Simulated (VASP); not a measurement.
# InAgI2 (P-3m1) in VASP: reference runs

Reference runs on InAgI2: the cell as given.

Program: VASP 6.6.1. These are calculated values, not measurements. Logs are shortened: lines on timing, memory, paths and dates and some standing lists are left out, and cuts for length are marked.

**1. Starting point**

The structure is trigonal, space group P-3m1 (No. 164). Conventional cell: a = 4.786 Å, b = 4.786 Å, c = 6.070 Å, α = 90.00°, β = 90.00°, γ = 120.00°. Around In (site symmetry -3m) lie 2 Ag at 3.04 Å and 6 I at 3.21 Å. Around Ag (site symmetry -3m) lie 2 In at 3.04 Å and 6 I at 3.09 Å. Around I (site symmetry 3m) lie 3 Ag at 3.09 Å and 3 In at 3.21 Å.

The cell was built by a generator and needn't be a form met in nature.

**2. Single point, PBE**

INCAR

```
SYSTEM = InAgI2
PREC     = Accurate       ! precision mode
ENCUT    = 520            ! plane-wave cutoff, eV
EDIFF    = 1E-7           ! SCF threshold, eV
ISMEAR   = -1             ! smearing method
SIGMA    = 0.05           ! smearing width, eV
LREAL    = .FALSE.        ! projectors in reciprocal space
LASPH    = .TRUE.         ! aspherical terms in the spheres
NELM     = 60             ! most SCF steps
ALGO     = Normal         ! electronic algorithm
ISIF     = 2              ! what is computed and relaxed
LWAVE    = .FALSE.        ! write WAVECAR
LCHARG   = .FALSE.        ! write CHGCAR
GGA      = PE             ! functional
NBANDS   = 27             ! bands
```

KPOINTS

```
regular mesh
0
G
  7 7 5
  0 0 0
```

POSCAR

```
InAgI2
1.0
    4.7857790600      0.0000000000      0.0000000000
   -2.3928895300      4.1446062500      0.0000000000
    0.0000000000      0.0000000000      6.0701766900
In Ag I
1 1 2
Direct
    0.0000000000      0.0000000000      0.0000000000
    0.0000000000      0.0000000000      0.5000000000
    0.3333333300      0.6666666700      0.2703000000
    0.6666666700      0.3333333300      0.7297000000
```

Potentials or basis: VASP PAW PBE potentials, release 64 (In_d, Ag, I).

Command:

```sh
cat potpaw_PBE.64/In_d/POTCAR potpaw_PBE.64/Ag/POTCAR potpaw_PBE.64/I/POTCAR > POTCAR
mpirun -np 1 vasp_std > vasp.out
```

OUTCAR:

```text
SYSTEM = InAgI2
   PREC = Accurate
   ENCUT = 520
   EDIFF = 1E-7
   ISMEAR = -1
   LREAL = .FALSE.
   LASPH = .TRUE.
   NELM = 60
   ISIF = 2
   GGA = PE

 ion  position               nearest neighbor table
   1  0.000  0.000  0.000-   2 3.04   2 3.04   4 3.21   3 3.21   4 3.21   3 3.21   4 3.21   3 3.21

   2  0.000  0.000  0.500-   1 3.04   1 3.04   4 3.09   3 3.09   4 3.09   3 3.09   4 3.09   3 3.09

   3  0.333  0.667  0.270-   2 3.09   2 3.09   2 3.09   1 3.21   1 3.21   1 3.21
   4  0.667  0.333  0.730-   2 3.09   2 3.09   2 3.09   1 3.21   1 3.21   1 3.21

  LATTYP: Found a hexagonal cell.
 ALAT       =     4.7857790600
 C/A-ratio  =     1.2683779619

  Lattice vectors:

 A1 = (   4.7857790600,   0.0000000000,   0.0000000000)
 A2 = (  -2.3928895300,   4.1446062500,   0.0000000000)
 A3 = (   0.0000000000,   0.0000000000,   6.0701766900)

Analysis of symmetry for initial positions (statically):
=====================================================================
 Subroutine PRICEL returns:
 Original cell was already a primitive cell.

 Routine SETGRP: Setting up the symmetry group for a
 hexagonal supercell.

 Subroutine GETGRP returns: Found 12 space group operations
 (whereof 12 operations were pure point group operations)
 out of a pool of 24 trial point group operations.

The static configuration has the point symmetry D_3d.

Analysis of symmetry for dynamics (positions and initial velocities):
=====================================================================
 Subroutine PRICEL returns:
 Original cell was already a primitive cell.

 Routine SETGRP: Setting up the symmetry group for a
 hexagonal supercell.

 Subroutine GETGRP returns: Found 12 space group operations
 (whereof 12 operations were pure point group operations)
 out of a pool of 24 trial point group operations.

The dynamic configuration has the point symmetry D_3d.

 Subroutine INISYM returns: Found 12 space group operations
 (whereof 12 operations are pure point group operations),
 and found     1 'primitive' translations

----------------------------------------------------------------------------------------

                                     Primitive cell

  volume of cell :     120.4030

  direct lattice vectors                    reciprocal lattice vectors
     4.785779060  0.000000000  0.000000000     0.208952396  0.120638722  0.000000000
    -2.392889530  4.144606250  0.000000000     0.000000000  0.241277443  0.000000000
     0.000000000  0.000000000  6.070176690     0.000000000  0.000000000  0.164739850

  length of vectors
     4.785779060  4.785779066  6.070176690     0.241277444  0.241277443  0.164739850

  position of ions in fractional coordinates (direct lattice)
     0.000000000  0.000000000  0.000000000
     0.000000000  0.000000000  0.500000000
     0.333333330  0.666666670  0.270300000
     0.666666670  0.333333330  0.729700000

  ion indices of the primitive-cell ions
   primitive index   ion index
                 1           1
                 2           2
                 3           3
                 4           4

----------------------------------------------------------------------------------------

 KPOINTS: regular mesh

Automatic generation of k-mesh.
 Grid dimensions read from file:
 generate k-points for:    7    7    5

 Generating k-lattice:

  Cartesian coordinates                     Fractional coordinates (reciprocal lattice)
     0.029850342  0.017234103  0.000000000     0.142857143  0.000000000  0.000000000
     0.000000000  0.034468206  0.000000000     0.000000000  0.142857143  0.000000000
     0.000000000  0.000000000  0.032947970     0.000000000  0.000000000  0.200000000

  Length of vectors
     0.034468206  0.034468206  0.032947970

  Shift w.r.t. Gamma in fractional coordinates (k-lattice)
     0.000000000  0.000000000  0.000000000

 Subroutine IBZKPT returns following result:
 ===========================================

 Found     32 irreducible k-points:

 Following reciprocal coordinates:
            Coordinates               Weight
  0.000000  0.000000  0.000000      1.000000
  0.142857  0.000000  0.000000      6.000000
  0.285714  0.000000  0.000000      6.000000
  0.428571  0.000000  0.000000      6.000000
  0.142857  0.142857  0.000000      6.000000
  0.285714  0.142857  0.000000     12.000000
[... 16 lines left out ...]
  0.000000  0.142857  0.400000      6.000000
  0.285714  0.000000  0.400000      6.000000
 [... further k-points ...]
   k-points           NKPTS =     32   k-points in BZ     NKDIM =     32   number of bands    NBANDS=     27
   number of dos      NEDOS =    301   number of ions     NIONS =      4
   total plane-waves  NPLWV =  62208
   dimension x,y,z NGX =    36 NGY =   36 NGZ =   48
   dimension x,y,z NGXF=    72 NGYF=   72 NGZF=   96
   ions per type =               1   1   2
   NGX,Y,Z   is equivalent  to a cutoff of  12.51, 12.51, 13.15 a.u.
   NGXF,Y,Z  is equivalent  to a cutoff of  25.01, 25.01, 26.29 a.u.
 SYSTEM =  InAgI2
   PREC   = accura    normal or accurate (medium, high low for compatibility)
   ISTART =      0    job   : 0-new  1-cont  2-samecut
   ICHARG =      2    charge: 1-file 2-atom 10-const
   ISPIN  =      1    spin polarized calculation?
   LNONCOLLINEAR =      F non collinear calculations
   LSORBIT =      F    spin-orbit coupling
   LASPH  =      T    aspherical Exc in radial PAW
   ENCUT  =  520.0 eV  38.22 Ry    6.18 a.u.   8.90  8.90 11.29*2*pi/ulx,y,z
   NELM   =     60;   NELMIN=  2; NELMDL= -5     # of ELM steps
   EDIFF  = 0.1E-06   stopping-criterion for ELM
   LREAL  =      F    real-space projection
   EDIFFG = 0.1E-05   stopping-criterion for IOM
   NSW    =      0    number of steps for IOM
   IBRION =     -1    ionic relax: 0-MD 1-quasi-New 2-CG
   NFREE  =      0    steps in history (QN), initial steepest desc. (CG)
   ISIF   =      2    stress and relaxation
   ISYM   =      2    0-nonsym 1-usesym 2-fastsym
   POTIM  = 0.5000    time-step for ionic-motion
   TEBEG  =    0.0;   TEEND  =   0.0 temperature during run
   PSTRESS=    0.0 pullay stress
   NELECT =      38.0000    total number of electrons
   NUPDOWN=      -1.0000    fix difference up-down
   EMIN   =  10.00;   EMAX   =-10.00  energy-range for DOS
   EFERMI =   0.00;   METHOD = LEGACY
   ISMEAR =    -1;   SIGMA  =   0.05  broadening in eV -4-tet -1-fermi 0-gaus
   EFERMI_NEDOS =   21; number of points for ismear=-14 and -15
   IALGO  =     38    algorithm
   IMIX   =      4    mixing-type and parameters
     AMIX     =   0.40;   BMIX     =  1.00
     AMIX_MAG =   1.60;   BMIX_MAG =  1.00
  volume/ion in A,a.u.               =      30.10       203.13
  Fermi-wavevector in a.u.,A,eV,Ry     =   1.114612  2.106311 16.903325  1.242359
  Thomas-Fermi vector in A             =   2.251208
   LORBIT       =      0    0 simple, 1 ext, 2 COOP (PROOUT), +10 PAW based schemes
   GGA     = PE    functional components
   LHFCALC =     F    Hartree Fock is set to
   AEXX    =    0.0000 exact exchange contribution
   IVDW    =     0    specifies the selected vdW correction
   LEPSILON=     F    determine dielectric tensor
   LRPA    =     F    only Hartree local field effects (RPA)
 non-spin polarized calculation
  energy-cutoff  :      520.00
  volume of cell :      120.40
 maximum number of plane-waves:      3263
   NGX = 17   NGY = 17   NGZ = 23

 number of electron      37.9999998 magnetization

 Free energy of the ion-electron system (eV)
  ---------------------------------------------------
  ext. energy  EPLUGINS =         0.00000000
  ---------------------------------------------------
  free energy    TOTEN  =        -8.84143799 eV

  energy without entropy =       -8.84125750  energy(sigma->0) =       -8.84134774

 E-fermi :   6.0673     XC(G=0):  -9.3605

 val. band max:        5.7674812913   @ k =   0.2857   0.0000   0.2000
 cond. band min:       6.2858294318   @ k =   0.0000   0.0000   0.4000
 fundamental gap:      0.5183481405
 Fermi energy:         6.0672815951

 k-point     1 :       0.0000    0.0000    0.0000
  band No.  band energies     occupation
      1      -8.2656      2.00000
      2      -8.2408      2.00000
      3      -8.2408      2.00000
      4      -8.2022      2.00000
      5      -8.2022      2.00000
      6      -7.8793      2.00000
[... 19 lines left out ...]
     26      11.9916      0.00000
     27      12.1500      0.00000

 k-point     2 :       0.1429    0.0000    0.0000
  band No.  band energies     occupation
      1      -8.2727      2.00000
      2      -8.2627      2.00000
      3      -8.2400      2.00000
      4      -8.2029      2.00000
      5      -8.2004      2.00000
      6      -7.8051      2.00000
[... 19 lines left out ...]
     26      11.5659      0.00000
     27      12.9404      0.00000

 k-point     3 :       0.2857    0.0000    0.0000
  band No.  band energies     occupation
      1      -8.3405      2.00000
      2      -8.2584      2.00000
      3      -8.2389      2.00000
      4      -8.2043      2.00000
      5      -8.1956      2.00000
      6      -7.6059      2.00000
[... 19 lines left out ...]
     26      12.2476      0.00000
     27      13.7331      0.00000

 k-point     4 :       0.4286    0.0000    0.0000
  band No.  band energies     occupation
      1      -8.3913      2.00000
      2      -8.2553      2.00000
      3      -8.2386      2.00000
      4      -8.2053      2.00000
      5      -8.1911      2.00000
      6      -7.3921      2.00000
[... 19 lines left out ...]
     26      12.9821      0.00000
     27      14.1028      0.00000
[... 516 lines left out ...]
      4      -8.2023      2.00000
      5      -8.2000      2.00000
      6      -7.5414      2.00000
[... 19 lines left out ...]
     26      12.1636      0.00000
     27      13.2604      0.00000

 k-point    23 :       0.0000    0.1429    0.4000
  band No.  band energies     occupation
      1      -8.2848      2.00000
      2      -8.2514      2.00000
      3      -8.2389      2.00000
      4      -8.2023      2.00000
      5      -8.2000      2.00000
      6      -7.5248      2.00000
[... 19 lines left out ...]
     26      12.1199      0.00000
     27      13.1003      0.00000

 k-point    24 :       0.2857    0.0000    0.4000
  band No.  band energies     occupation
      1      -8.3539      2.00000
      2      -8.2457      2.00000
      3      -8.2378      2.00000
      4      -8.2036      2.00000
      5      -8.1953      2.00000
      6      -7.4013      2.00000
[... 19 lines left out ...]
     26      12.0030      0.00000
     27      13.3157      0.00000

 [... further k-points ...]

------------------------ aborting loop because EDIFF is reached ----------------------------------------

  FORCE on cell =-STRESS in cart. coord.  units (eV):
  Direction    XX          YY          ZZ          XY          YZ          ZX
  --------------------------------------------------------------------------------------
  -------------------------------------------------------------------------------------
  Total        3.8177293      3.8177294      5.9228154      0.0000000      0.0000000      0.0000000
  in kB       50.8017255     50.8017256     78.8136653      0.0000000      0.0000000      0.0000000
  external PRESSURE =      60.1390388 kB  Pullay stress =       0.0000000 kB

 VOLUME and BASIS-vectors are now :
 -----------------------------------------------------------------------------
  energy-cutoff  :      520.00
  volume of cell :      120.40
      direct lattice vectors                 reciprocal lattice vectors
     4.785779060  0.000000000  0.000000000     0.208952396  0.120638722  0.000000000
    -2.392889530  4.144606250  0.000000000     0.000000000  0.241277443  0.000000000
     0.000000000  0.000000000  6.070176690     0.000000000  0.000000000  0.164739850

 POSITION                                       TOTAL-FORCE (eV/Angst)
 -----------------------------------------------------------------------------------
      0.00000      0.00000      0.00000         0.000000      0.000000      0.000000
      0.00000      0.00000      3.03509         0.000000      0.000000      0.000000
     -0.00000      2.76307      1.64077         0.000000      0.000000      0.430190
      2.39289      1.38154      4.42941        -0.000000      0.000000     -0.430190
 -----------------------------------------------------------------------------------
    total drift:                               -0.000000     -0.000000      0.000000

  FREE ENERGIE OF THE ION-ELECTRON SYSTEM (eV)
  ---------------------------------------------------
  free  energy   TOTEN  =        -8.8414379863 eV

  energy  without entropy=       -8.8412574985  energy(sigma->0) =       -8.84134774
```

Wall time 2.2 min (1 thread of AMD EPYC 7R13 (Zen 3), shared host); peak memory 0.27 GiB.

Results:

```yaml
Free_energy: -8.8414 eV
Pressure: 6.0 GPa
Largest_force: 0.430 eV/Å
Band_gap_on_the_k_mesh: 0.52 eV, indirect (least direct gap 0.87 eV)
```

Forces in eV/Å, atoms in the order of the input:
```
In   0.000  0.000  0.000
Ag   0.000  0.000  0.000
I    0.000  0.000  0.430
I    0.000  0.000 -0.430
```

Caveat: spin-orbit coupling is left out, which moves the levels of the heavy elements; an odd mesh through Γ misses points on the zone boundary, where band edges often lie.
